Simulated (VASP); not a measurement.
Input:

```
GdS
1.0
    0.00000     2.73012     2.73012
    2.73012     0.00000     2.73012
    2.73012     2.73012     0.00000
Gd S
1 1
Direct
  0.00000   0.00000   0.00000
  0.50000   0.50000   0.50000
```

Computed with r2SCAN meta-GGA, VASP's PBE PAW potentials (set 64) (plane waves; VASP 6.6.1). Run with 480 eV cut-off, 10×10×10 Γ-centred mesh, first-order Methfessel-Paxton smearing of 0.10 eV, potentials Gd_3 S.

The 4f electrons are frozen in the core of the lanthanide potential, so 4f levels, which can set the real gap, and their magnetism are missing.

**Question.** Give the stress tensor in GPa (positive for a compressed cell).

**Answer.** 
```
6.99  0.00  0.00
0.00  6.99  0.00
0.00  0.00  6.99
```
The pressure is its mean diagonal, 6.99 GPa.

The structure comes from a computed database's GdS entry (Fm-3m); how it stands against other phases isn't given here. This cell was strained or had an atom moved on purpose. The electron count is odd and the run is not spin-polarised, which forces a metal.
